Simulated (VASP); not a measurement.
These are PBE GGA, VASP's PBE PAW potentials (set 64) (plane waves; VASP) values and carry that method's errors.

The input files of a VASP run:

**INCAR**
```
SYSTEM = BAs
PREC = Accurate
ENCUT = 520
EDIFF = 1E-8
NELM = 100
ALGO = Normal
LREAL = .FALSE.
LASPH = .TRUE.
ISMEAR = 0
SIGMA = 0.05
GGA = PE
LMAXMIX = 4
LWAVE = .FALSE.
LCHARG = .FALSE.
IBRION = 1
ISIF = 2
NSW = 30
EDIFFG = -0.001
```

**POSCAR**
```
BAs
1
    0.0000000000     2.4399082164     2.4399082164
    2.4399082164     0.0000000000     2.4399082164
    2.4399082164     2.4399082164     0.0000000000
B As
1 1
Direct
  0.0000000000   0.0000000000   0.0000000000
  0.2500000000   0.2500000000   0.2500000000
```

KPOINTS:
```
Automatic mesh
0
Gamma
8 8 8
0 0 0
```

POTCAR, in this order: B As (PBE.64 set). Program: vasp_std.

The resulting files:

File OUTCAR:
```
 ion  position               nearest neighbor table
   1  0.000  0.000  0.000-   2 2.11   2 2.11   2 2.11   2 2.11
   2  0.250  0.250  0.250-   1 2.11   1 2.11   1 2.11   1 2.11
  LATTYP: Found a face centered cubic cell.
 ALAT       =     4.8798164328
 Subroutine PRICEL returns:
 Original cell was already a primitive cell.
 Subroutine GETGRP returns: Found 24 space group operations
The static configuration has the point symmetry T_d .
The dynamic configuration has the point symmetry T_d .
 Subroutine INISYM returns: Found 24 space group operations
 Subroutine IBZKPT returns following result:
 Found     29 irreducible k-points:

 Following reciprocal coordinates:
            Coordinates               Weight
  0.000000  0.000000  0.000000      1.000000
  0.125000  0.000000  0.000000      8.000000
  0.250000  0.000000  0.000000      8.000000
  0.375000  0.000000  0.000000      8.000000
  0.500000  0.000000  0.000000      4.000000
  0.125000  0.125000  0.000000      6.000000
  0.250000  0.125000  0.000000     24.000000
  0.375000  0.125000  0.000000     24.000000
  0.500000  0.125000  0.000000     24.000000
...
```

### OSZICAR
```
       N       E                     dE             d eps       ncg     rms          rms(c)
DAV:   1     0.136371398518E+02    0.13637E+02   -0.36991E+03   464   0.874E+02
DAV:   2    -0.115959024828E+02   -0.25233E+02   -0.24292E+02   760   0.106E+02
DAV:   3    -0.119174083332E+02   -0.32151E+00   -0.32151E+00   480   0.165E+01
DAV:   4    -0.119179126792E+02   -0.50435E-03   -0.50435E-03   704   0.726E-01
DAV:   5    -0.119179128737E+02   -0.19449E-06   -0.19449E-06   504   0.102E-02    0.450E+00
DAV:   6    -0.114448792498E+02    0.47303E+00   -0.16170E+00   480   0.636E+00    0.224E+00
DAV:   7    -0.114000158305E+02    0.44863E-01   -0.15892E-01   648   0.245E+00    0.910E-01
DAV:   8    -0.113940137619E+02    0.60021E-02   -0.20541E-02   496   0.997E-01    0.106E-01
DAV:   9    -0.113943215516E+02   -0.30779E-03   -0.65143E-04   568   0.196E-01    0.580E-02
DAV:  10    -0.113945123120E+02   -0.19076E-03   -0.30380E-04   560   0.127E-01    0.154E-02
DAV:  11    -0.113945188677E+02   -0.65558E-05   -0.13660E-05   688   0.282E-02    0.119E-02
DAV:  12    -0.113945186827E+02    0.18500E-06   -0.25531E-06   496   0.113E-02    0.194E-03
DAV:  13    -0.113945187021E+02   -0.19395E-07   -0.74420E-08   680   0.222E-03    0.967E-04
DAV:  14    -0.113945188225E+02   -0.12038E-06   -0.15247E-08   416   0.942E-04    0.482E-05
DAV:  15    -0.113945188164E+02    0.60449E-08   -0.58564E-10   232   0.213E-04
   1 F= -.11394519E+02 E0= -.11394519E+02  d E =-.113945E+02
```

**OUTCAR**
```
------------------------ aborting loop because EDIFF is reached ----------------------------------------
  FORCE on cell =-STRESS in cart. coord.  units (eV):
  Direction    XX          YY          ZZ          XY          YZ          ZX
  --------------------------------------------------------------------------------------
  Total       -0.8642623     -0.8642623     -0.8642623      0.0000000      0.0000000     -0.0000000
  in kB      -47.6656688    -47.6656688    -47.6656688      0.0000000      0.0000000     -0.0000000
  external PRESSURE =     -47.6656688 kB  Pullay stress =       0.0000000 kB
  volume of cell :       29.05
      direct lattice vectors                 reciprocal lattice vectors
     0.000000000  2.439908216  2.439908216    -0.204925741  0.204925741  0.204925741
     2.439908216  0.000000000  2.439908216     0.204925741 -0.204925741  0.204925741
     2.439908216  2.439908216  0.000000000     0.204925741  0.204925741 -0.204925741
  FREE ENERGIE OF THE ION-ELECTRON SYSTEM (eV)
  ---------------------------------------------------
  free  energy   TOTEN  =       -11.3945188164 eV

  energy  without entropy=      -11.3945188164  energy(sigma->0) =      -11.39451882

 reached required accuracy - stopping structural energy minimisation
```
(Selected blocks of OUTCAR.)

File OUTCAR:
```
 val. band max:        5.4408485084   @ k =   0.0000   0.0000   0.0000

 cond. band min:       6.6896101696   @ k =   0.3750   0.3750   0.0000


 Fermi energy:         5.6644967547

 k-point     1 :       0.0000    0.0000    0.0000
  band No.  band energies     occupation
      1      -9.3940      2.00000
      2       5.4408      2.00000
      3       5.4408      2.00000
      4       5.4408      2.00000
      5       8.6395      0.00000
      6       8.6395      0.00000
      7       8.6395      0.00000
      8       9.3312      0.00000

 k-point     2 :       0.1250    0.0000    0.0000
  band No.  band energies     occupation
      1      -9.1530      2.00000
      2       3.5298      2.00000
      3       5.0334      2.00000
      4       5.0334      2.00000
      5       8.5679      0.00000
      6       9.1787      0.00000
      7       9.1787      0.00000
      8      10.8081      0.00000

 k-point     3 :       0.2500    0.0000    0.0000
  band No.  band energies     occupation
      1      -8.4543      2.00000
      2       0.6961      2.00000
      3       4.3648      2.00000
      4       4.3648      2.00000
      5       8.1730      0.00000
      6       9.9528      0.00000
      7       9.9528      0.00000
      8      12.8833      0.00000

 k-point     4 :       0.3750    0.0000    0.0000
  band No.  band energies     occupation
      1      -7.4312      2.00000
      2      -1.7315      2.00000
      3       3.8914      2.00000
      4       3.8914      2.00000
      5       7.8739      0.00000
      6      10.1705      0.00000
      7      10.1705      0.00000
      8      14.0444      0.00000

 k-point     5 :       0.5000    0.0000    0.0000
  band No.  band energies     occupation
      1      -6.7495      2.00000
      2      -2.8948      2.00000
      3       3.7271      2.00000
      4       3.7271      2.00000
      5       7.7696      0.00000
      6      10.1446      0.00000
      7      10.1446      0.00000
...
```

The compound is BAs in the zinc blende structure. This cell is one point of a volume scan, at 1.04 of the reference volume. The start is the result of an earlier pass.
